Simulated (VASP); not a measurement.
# Adsorption sites of Cl on Hf(0001), part 2 of 7

Which site of Hf(0001) does Cl prefer, and what does it do to the work function?

VASP 6.6.1, plane waves and PAW; the level of theory is named at each step.

So far. Step 3 (The bulk reference, job self-consistent run, k-mesh …): The run ends at a pressure of -0.09 GPa.

### 4. Relaxing the slab

Level of this step: RPBE; plane waves and PAW (Hf) (VASP).

System of this step: Hf(0001). The cell holds 12 atoms: 12 Hf. Its edges and angles: a = 6.439 Å, b = 6.439 Å, c = 20.076 Å, α = 90.0°, β = 90.0°, γ = 60.0°. It derives from Hf. 3 layers of hcp Hf, cut at this functional's lattice. Vacuum lies along c.

The free atoms relax, while those held by selective dynamics keep their cut positions.

INCAR reads:

```
SYSTEM = Hf
PREC = Normal
ENCUT = 320
EDIFF = 1E-05
NELM = 120
ISMEAR = 1
SIGMA = 0.15
LREAL = .FALSE.
ALGO = Fast
GGA = RP
NBANDS = 36
LASPH = .TRUE.
LORBIT = 11
LWAVE = .FALSE.
LCHARG = .FALSE.
KPAR = 4
IBRION = 2
NSW = 40
ISIF = 2
EDIFFG = -0.03
POTIM = 0.4
MAXMIX = 40
IDIPOL = 3
LDIPOL = .TRUE.
DIPOL = 0.5 0.5 0.5
```

POSCAR reads:

```
Hf
1.0
    6.4392782788      0.0000000000      0.0000000000
    3.2196391394      5.5765785715      0.0000000000
    0.0000000000      0.0000000000     20.0756585627
Hf
12
Selective dynamics
Direct
    0.0000000000      0.0000000000      0.3735867500  F F F
    0.5000000000      0.0000000000      0.3735867500  F F F
    0.0000000000      0.5000000000      0.3735867500  F F F
    0.5000000000      0.5000000000      0.3735867500  F F F
    0.8333333300      0.3333333300      0.5000000000  T T T
    0.3333333300      0.3333333300      0.5000000000  T T T
    0.8333333300      0.8333333300      0.5000000000  T T T
    0.3333333300      0.8333333300      0.5000000000  T T T
    0.0000000000      0.0000000000      0.6264132500  T T T
    0.5000000000      0.0000000000      0.6264132500  T T T
    0.0000000000      0.5000000000      0.6264132500  T T T
    0.5000000000      0.5000000000      0.6264132500  T T T
```

KPOINTS reads:

```
Automatic mesh
0
Gamma
6 6 1
0 0 0
```

The projector-augmented-wave data sets are Hf (PBE family, release 64).

Started as:

```bash
$ mpirun -np 4 vasp_std
```

The program printed:

```text
[banner, memory and clock lines left out]
running    4 mpi-ranks, on    1 nodes
 distrk:  each k-point on    1 cores,    4 groups
 distr:  one band on    1 cores,    1 groups

 POSCAR found type information on POSCAR Hf
 POSCAR found :  1 types and      12 ions
 [... a notice as in an earlier step ...]

 LDA part: xc-table for (Slater+PW92), standard interpolation
 POSCAR, INCAR and KPOINTS ok, starting setup
 FFT: planning ... GRIDC
 FFT: planning ... GRID_SOFT
 FFT: planning ... GRID
 WAVECAR not read
 entering main loop
       N       E                     dE             d eps       ncg     rms          rms(c)
DAV:   1     0.877578877219E+02    0.87758E+02   -0.10911E+04   504   0.649E+02
DAV:   2    -0.872906016791E+02   -0.17505E+03   -0.16403E+03   736   0.124E+02
DAV:   3    -0.114178630926E+03   -0.26888E+02   -0.25130E+02   664   0.475E+01
DAV:   4    -0.116773169993E+03   -0.25945E+01   -0.24995E+01   888   0.126E+01
DAV:   5    -0.116900971872E+03   -0.12780E+00   -0.12388E+00   896   0.258E+00    0.285E+01
RMM:   6    -0.111930547863E+03    0.49704E+01   -0.41690E+01   559   0.136E+01    0.139E+01
RMM:   7    -0.108397616852E+03    0.35329E+01   -0.13546E+01   512   0.963E+00    0.101E+01
RMM:   8    -0.106594061773E+03    0.18036E+01   -0.41465E+00   570   0.610E+00    0.216E+00
RMM:   9    -0.107676854421E+03   -0.10828E+01   -0.29617E+00   693   0.327E+00    0.472E+00
RMM:  10    -0.106538346967E+03    0.11385E+01   -0.98912E-01   669   0.197E+00    0.129E+00
RMM:  11    -0.106551909163E+03   -0.13562E-01   -0.34001E-01   692   0.121E+00    0.639E-01
RMM:  12    -0.106547940976E+03    0.39682E-02   -0.67325E-02   716   0.576E-01    0.312E-01
RMM:  13    -0.106545308108E+03    0.26329E-02   -0.36788E-02   663   0.352E-01    0.261E-01
RMM:  14    -0.106541807179E+03    0.35009E-02   -0.11474E-02   706   0.233E-01    0.648E-02
RMM:  15    -0.106540290867E+03    0.15163E-02   -0.53102E-03   737   0.124E-01    0.383E-02
RMM:  16    -0.106540126500E+03    0.16437E-03   -0.18748E-03   727   0.722E-02    0.186E-02
RMM:  17    -0.106540316056E+03   -0.18956E-03   -0.42268E-04   664   0.464E-02    0.123E-02
RMM:  18    -0.106540463305E+03   -0.14725E-03   -0.27845E-04   593   0.297E-02    0.569E-03
RMM:  19    -0.106540516983E+03   -0.53678E-04   -0.11356E-04   469   0.225E-02    0.652E-03
RMM:  20    -0.106540579162E+03   -0.62178E-04   -0.52275E-05   413   0.135E-02    0.250E-03
RMM:  21    -0.106540673926E+03   -0.94765E-04   -0.11907E-05   366   0.106E-02    0.295E-03
RMM:  22    -0.106540709124E+03   -0.35198E-04   -0.84078E-06   336   0.833E-03    0.102E-03
RMM:  23    -0.106540719112E+03   -0.99876E-05   -0.50832E-06   331   0.696E-03
   1 F= -.10654072E+03 E0= -.10653569E+03  d E =-.106541E+03
 curvature:   0.00 expect dE= 0.000E+00 dE for cont linesearch  0.000E+00
 trial: gam= 0.00000 g(F)=  0.313E-01 g(S)=  0.000E+00 ort = 0.000E+00 (trialstep = 0.100E+01)
 search vector abs. value=  0.313E-01
 bond charge predicted
       N       E                     dE             d eps       ncg     rms          rms(c)
DAV:   1    -0.106570378514E+03   -0.29669E-01   -0.12536E+00   632   0.406E+00    0.287E-01
RMM:   2    -0.106568712006E+03    0.16665E-02   -0.11687E-02   513   0.386E-01    0.148E-01
RMM:   3    -0.106570101525E+03   -0.13895E-02   -0.46143E-03   582   0.187E-01    0.614E-02
RMM:   4    -0.106570322316E+03   -0.22079E-03   -0.18381E-03   644   0.993E-02    0.186E-02
RMM:   5    -0.106570440442E+03   -0.11813E-03   -0.58636E-04   707   0.462E-02    0.123E-02
RMM:   6    -0.106570460908E+03   -0.20466E-04   -0.10463E-04   482   0.200E-02    0.687E-03
RMM:   7    -0.106570464820E+03   -0.39125E-05   -0.23986E-05   361   0.127E-02
   2 F= -.10657046E+03 E0= -.10656529E+03  d E =-.297457E-01
[... from here on, the cycles between the ionic steps are left out ...]
   3 F= -.10663829E+03 E0= -.10663277E+03  d E =-.975754E-01
   4 F= -.10664587E+03 E0= -.10663831E+03  d E =-.105155E+00
   5 F= -.10666682E+03 E0= -.10666062E+03  d E =-.126102E+00
   6 F= -.10670290E+03 E0= -.10669782E+03  d E =-.360757E-01
   7 F= -.10674935E+03 E0= -.10674598E+03  d E =-.825290E-01
   8 F= -.10674970E+03 E0= -.10674632E+03  d E =-.828827E-01
   9 F= -.10674972E+03 E0= -.10674634E+03  d E =-.829039E-01
 curvature:  -4.33 expect dE=-0.343E-02 dE for cont linesearch -0.529E-05
 ZBRENT: accuracy reached
 trial: gam= 0.16737 g(F)=  0.792E-03 g(S)=  0.000E+00 ort =-0.181E-03 (trialstep = 0.344E+01)
 search vector abs. value=  0.148E-02
 bond charge predicted
       N       E                     dE             d eps       ncg     rms          rms(c)
DAV:   1    -0.106751209104E+03   -0.14897E-02   -0.70642E-01   544   0.306E+00    0.215E-01
RMM:   2    -0.106751479832E+03   -0.27073E-03   -0.67287E-03   513   0.294E-01    0.192E-01
RMM:   3    -0.106750995334E+03    0.48450E-03   -0.19207E-03   572   0.125E-01    0.610E-02
RMM:   4    -0.106751106344E+03   -0.11101E-03   -0.72502E-04   698   0.578E-02    0.365E-02
RMM:   5    -0.106751186668E+03   -0.80324E-04   -0.12296E-04   551   0.257E-02    0.207E-02
RMM:   6    -0.106751186701E+03   -0.32886E-07   -0.93551E-05   526   0.207E-02
  10 F= -.10675119E+03 E0= -.10674793E+03  d E =-.146190E-02
 trial-energy change:   -0.001462  1 .order   -0.001390   -0.002619   -0.000161
 step:   3.6296(harm=  3.6649)  dis= 0.00000  next Energy=  -106.751191 (dE=-0.147E-02)
 reached required accuracy - stopping structural energy minimisation
```

It took 2.2 min on 4 MPI ranks of Intel Xeon 6975P-C (Granite Rapids), shared host; peak memory 1.3 GiB.

OUTCAR, selected parts (step 4):

```text
  LATTYP: Found a hexagonal cell.
 ALAT       =     6.4392782788
 C/A-ratio  =     3.1176876807

 Subroutine GETGRP returns: Found 12 space group operations
 (whereof 12 operations were pure point group operations)

The static configuration has the point symmetry D_3h.

 Found      7 irreducible k-points:

   k-points           NKPTS =      7   k-points in BZ     NKDIM =      7   number of bands    NBANDS=     36

   dimension x,y,z NGX =    28 NGY =   28 NGZ =   90
   dimension x,y,z NGXF=    56 NGYF=   56 NGZF=  180

   ENCUT  =  320.0 eV  23.52 Ry    4.85 a.u.   9.39  9.39 29.28*2*pi/ulx,y,z

   NELECT =      48.0000    total number of electrons

 dipolmoment           0.000000      0.000000     -0.000070 electrons x Angstroem

 E-fermi :  -0.4744

 k-point     1 :       0.0000    0.0000    0.0000
  band No.  band energies     occupation
    ...
     16      -1.6282      2.00000
     17      -1.6282      2.00000
     18      -1.6282      2.00000
     19      -0.5992      1.99568
     20      -0.4373      0.59522
     21      -0.3605      0.04226
     22      -0.3605      0.04226
     23      -0.3605      0.04226
     24       0.1891     -0.00000
     25       0.1891     -0.00000
    ...

 k-point     2 :       0.1667    0.0000    0.0000
  band No.  band energies     occupation
    ...
     18      -1.6153      2.00000
     19      -0.6792      2.06594
     20      -0.4327      0.54882
     21      -0.4327      0.54881
     22      -0.4323      0.54537
     23      -0.3991      0.25781
     24      -0.0213     -0.00017
     25       0.0492     -0.00001
     26       0.0492     -0.00001
     27       0.0746     -0.00000
    ...

  Total       -7.3596171     -7.3596171     -0.3047779      0.0000000     -0.0000000      0.0000000
  in kB      -16.3565228    -16.3565228     -0.6773595      0.0000000     -0.0000000      0.0000000
  external PRESSURE =     -11.1301350 kB  Pullay stress =       0.0000000 kB

  energy-cutoff  :      320.00
  volume of cell :      720.90
      direct lattice vectors                 reciprocal lattice vectors
     6.439278279  0.000000000  0.000000000     0.155296907 -0.089660711  0.000000000
     3.219639139  5.576578571  0.000000000     0.000000000  0.179321422  0.000000000
     0.000000000  0.000000000 20.075658563     0.000000000  0.000000000  0.049811566

 POSITION                                       TOTAL-FORCE (eV/Angst)
 -----------------------------------------------------------------------------------
      0.00000      0.00000      7.50000         0.000000      0.000000     -0.005348
      3.21964      0.00000      7.50000         0.000000      0.000000     -0.005348
      1.60982      2.78829      7.50000         0.000000      0.000000     -0.005348
      4.82946      2.78829      7.50000        -0.000000      0.000000     -0.005348
      6.43928      1.85886      9.92856         0.000000     -0.000000      0.009532
      3.21964      1.85886      9.92856        -0.000000     -0.000000      0.009532
      8.04910      4.64715      9.92856         0.000000     -0.000000      0.009532
      4.82946      4.64715      9.92856         0.000000     -0.000000      0.009532
      0.00000      0.00000     12.35993        -0.000000     -0.000000     -0.004185
      3.21964      0.00000     12.35993        -0.000000      0.000000     -0.004185
      1.60982      2.78829     12.35993        -0.000000     -0.000000     -0.004185
      4.82946      2.78829     12.35993        -0.000000      0.000000     -0.004185
 -----------------------------------------------------------------------------------
    total drift:                                0.000000      0.000000      0.006074

  FREE ENERGIE OF THE ION-ELECTRON SYSTEM (eV)
  ---------------------------------------------------
  free  energy   TOTEN  =      -106.7511867012 eV

  energy  without entropy=     -106.7414218402  energy(sigma->0) =     -106.74793175

 vacuum level on the upper side and lower side of the slab         3.569         3.506

 total charge
# of ion       s       p       d       tot
------------------------------------------
    1        0.648   0.353   1.909   2.911
    2        0.648   0.353   1.909   2.911
    3        0.648   0.353   1.909   2.911
    4        0.648   0.353   1.909   2.911
    5        0.630   0.499   2.028   3.157
    6        0.630   0.499   2.028   3.157
    7        0.630   0.499   2.028   3.157
    8        0.630   0.499   2.028   3.157
    9        0.648   0.353   1.908   2.909
   10        0.648   0.353   1.908   2.909
   11        0.648   0.353   1.908   2.909
   12        0.648   0.353   1.908   2.909
--------------------------------------------------
tot          7.704   4.823  23.380  35.907

[... 1 part as in an earlier step ...]

[... 7 further parts left out ...]
```

CONTCAR:

```
Hf
   1.00000000000000
     6.4392782787999998    0.0000000000000000    0.0000000000000000
     3.2196391393999999    5.5765785714999998    0.0000000000000000
     0.0000000000000000    0.0000000000000000   20.0756585626999993
  Hf
    12
Selective dynamics
Direct
     0.0000000000000000    0.0000000000000000    0.3735867500000012   F   F   F
     0.5000000000000000    0.0000000000000000    0.3735867500000012   F   F   F
     0.0000000000000000    0.5000000000000000    0.3735867500000012   F   F   F
     0.5000000000000000    0.5000000000000000    0.3735867500000012   F   F   F
     0.8333333300000021    0.3333333300000021    0.4945573596290162   T   T   T
     0.3333333300000021    0.3333333300000021    0.4945573596290162   T   T   T
     0.8333333300000021    0.8333333300000021    0.4945573596290162   T   T   T
     0.3333333300000021    0.8333333300000021    0.4945573596290162   T   T   T
     0.0000000000000000    0.0000000000000000    0.6156673913268422   T   T   T
     0.5000000000000000    0.0000000000000000    0.6156673913268422   T   T   T
     0.0000000000000000    0.5000000000000000    0.6156673913268422   T   T   T
     0.5000000000000000    0.5000000000000000    0.6156673913268422   T   T   T
```

The run keeps the 6 symmetry operations of its start, so it cannot find a distortion of lower symmetry.

Step by step:

| step | energy less that of the first step (eV) | largest force (eV/Å) |
| --- | --- | --- |
| 1 | 0.0000 | 0.4504 |
| 2 | -0.0297 | 0.4036 |
| 3 | -0.0976 | 0.2375 |
| 4 | -0.1052 | 0.5474 |
| 5 | -0.1261 | 0.3341 |
| 6 | -0.1622 | 0.2542 |
| 7 | -0.2086 | 0.0719 |
| 8 | -0.2090 | 0.0573 |
| 9 | -0.2090 | 0.0557 |
| 10 | -0.2105 | 0.0095 |

The atoms that moved most (Å):

| atom | dx | dy | dz | length |
| --- | --- | --- | --- | --- |
| Hf9 | 0.000 | 0.000 | -0.216 | 0.216 |
| Hf10 | 0.000 | 0.000 | -0.216 | 0.216 |
| Hf11 | 0.000 | 0.000 | -0.216 | 0.216 |
| Hf12 | 0.000 | 0.000 | -0.216 | 0.216 |
| Hf5 | 0.000 | 0.000 | -0.109 | 0.109 |
| Hf6 | 0.000 | 0.000 | -0.109 | 0.109 |
| Hf7 | 0.000 | 0.000 | -0.109 | 0.109 |
| Hf8 | 0.000 | 0.000 | -0.109 | 0.109 |

The relaxed structure:

```cif
data_structure
_symmetry_space_group_name_H-M 'P 1'
_symmetry_Int_Tables_number 1
_cell_length_a 6.4393
_cell_length_b 6.4393
_cell_length_c 20.0757
_cell_angle_alpha 90.000
_cell_angle_beta 90.000
_cell_angle_gamma 60.000
_cell_volume 720.90
loop_
_atom_site_label
_atom_site_type_symbol
_atom_site_fract_x
_atom_site_fract_y
_atom_site_fract_z
_atom_site_occupancy
Hf1 Hf 0.00000 0.00000 0.37359 1
Hf2 Hf 0.50000 0.00000 0.37359 1
Hf3 Hf 0.00000 0.50000 0.37359 1
Hf4 Hf 0.50000 0.50000 0.37359 1
Hf5 Hf 0.83333 0.33333 0.49456 1
Hf6 Hf 0.33333 0.33333 0.49456 1
Hf7 Hf 0.83333 0.83333 0.49456 1
Hf8 Hf 0.33333 0.83333 0.49456 1
Hf9 Hf 0.00000 0.00000 0.61567 1
Hf10 Hf 0.50000 0.00000 0.61567 1
Hf11 Hf 0.00000 0.50000 0.61567 1
Hf12 Hf 0.50000 0.50000 0.61567 1
```

Numbers from this step:

```yaml
electronic_cycles: 96
electrons: 48
free_energy_toten: -106.7512 eV
energy_at_zero_smearing: -106.7479 eV
fermi_energy: -0.4744 eV
dipole_moment: 0, 0, -7.00e-5 e·Å
```

The run ended after 10 ionic steps, 0.210 eV below its first step, once the forces on the free atoms met EDIFFG = -0.03.

[end of part 2 of 7]

[Lines on the potential files, build, host, timing and source positions are cut from VASP's logs without a mark.]

[Logs are printed without paths, hosts, clocks, repeated set-up lines and the standing remarks that a program may print on its own settings, such as how far it seeks lower states.]

[Hosts, paths, dates, database ids (printed as entryN), source tags and the programs' standing remarks are cut or masked in the printed files.]

[Runs that stopped without an error message from VASP are left out.]

[In band tables of VASP the shares of atoms and orbitals are scaled to a sum of 1 inside the atoms' spheres.]
